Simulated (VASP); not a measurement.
A convergence study with VASP on KMgF3 (cubic perovskite): a few settings are varied, all else stays as given below, so the limit is that of these other settings. The cell's lengths are 1 % over those of the tabulated start and one atom is moved, so it is off equilibrium.

```
KMgF3
1.0
    4.02990     0.00000     0.00000
    0.00000     4.02990     0.00000
    0.00000     0.00000     4.02990
K Mg F
1 1 3
Cartesian
  0.00000   0.00000   0.00000
  2.01495   2.01495   2.01495
  2.01495   0.00000   2.01495
  0.00000   2.01495   2.01495
  2.07555   2.01495   0.00000
```

All values below come from PBE GGA, VASP's PBE PAW potentials (set 64) (plane waves; VASP). The last row used: 700 eV cut-off, 4×4×4 Γ-centred mesh, Gaussian smearing of 0.050 eV, potentials K_sv Mg F.

| setting | E (eV/atom) | pressure (GPa) | largest force (eV/Å) | electronic steps |
|---|---|---|---|---|
| ALGO = Normal, EDIFF = 1E-2 | -4.8913 | 4.36 | 0.184 | 8 |
| ALGO = Normal, EDIFF = 1E-3 | -4.8914 | 0.43 | 0.172 | 10 |
| ALGO = Normal, EDIFF = 1E-4 | -4.8914 | 0.97 | 0.173 | 11 |
| ALGO = Normal, EDIFF = 1E-5 | -4.8914 | 0.67 | 0.173 | 13 |
| ALGO = Normal, EDIFF = 1E-6 | -4.8914 | 0.67 | 0.173 | 13 |
| ALGO = Normal, EDIFF = 1E-7 | -4.8914 | 0.66 | 0.173 | 14 |
| ALGO = Normal, EDIFF = 1E-8 | -4.8914 | 0.67 | 0.173 | 16 |
| ALGO = Normal, EDIFF = 1E-9 | -4.8914 | 0.67 | 0.173 | 18 |
| ALGO = Fast, EDIFF = 1E-2 | -4.8911 | 3.21 | 0.171 | 9 |
| ALGO = Fast, EDIFF = 1E-3 | -4.8912 | 0.66 | 0.172 | 10 |
| ALGO = Fast, EDIFF = 1E-4 | -4.8914 | 0.29 | 0.173 | 12 |
| ALGO = Fast, EDIFF = 1E-5 | -4.8914 | 0.65 | 0.173 | 16 |
| ALGO = Fast, EDIFF = 1E-6 | -4.8914 | 0.67 | 0.173 | 19 |
| ALGO = Fast, EDIFF = 1E-7 | -4.8914 | 0.67 | 0.173 | 22 |
| ALGO = Fast, EDIFF = 1E-8 | -4.8914 | 0.67 | 0.173 | 25 |
| ALGO = Fast, EDIFF = 1E-9 | -4.8914 | 0.67 | 0.173 | 31 |
| ALGO = All, EDIFF = 1E-2 | -4.8913 | 0.54 | 0.175 | 11 |
| ALGO = All, EDIFF = 1E-3 | -4.8913 | 0.79 | 0.174 | 12 |
| ALGO = All, EDIFF = 1E-4 | -4.8914 | 0.65 | 0.172 | 14 |
| ALGO = All, EDIFF = 1E-5 | -4.8914 | 0.67 | 0.173 | 17 |
| ALGO = All, EDIFF = 1E-6 | -4.8914 | 0.67 | 0.173 | 18 |
| ALGO = All, EDIFF = 1E-7 | -4.8914 | 0.67 | 0.173 | 20 |
| ALGO = All, EDIFF = 1E-8 | -4.8914 | 0.67 | 0.173 | 22 |
| ALGO = All, EDIFF = 1E-9 | -4.8914 | 0.67 | 0.173 | 24 |

Left out are rungs that failed or repeat a setting and relaxations that didn't move; long series are thinned to 24 rows.

The compound is KMgF3 in the cubic perovskite structure. The cell was not relaxed at this level, it is distorted from the ideal structure.
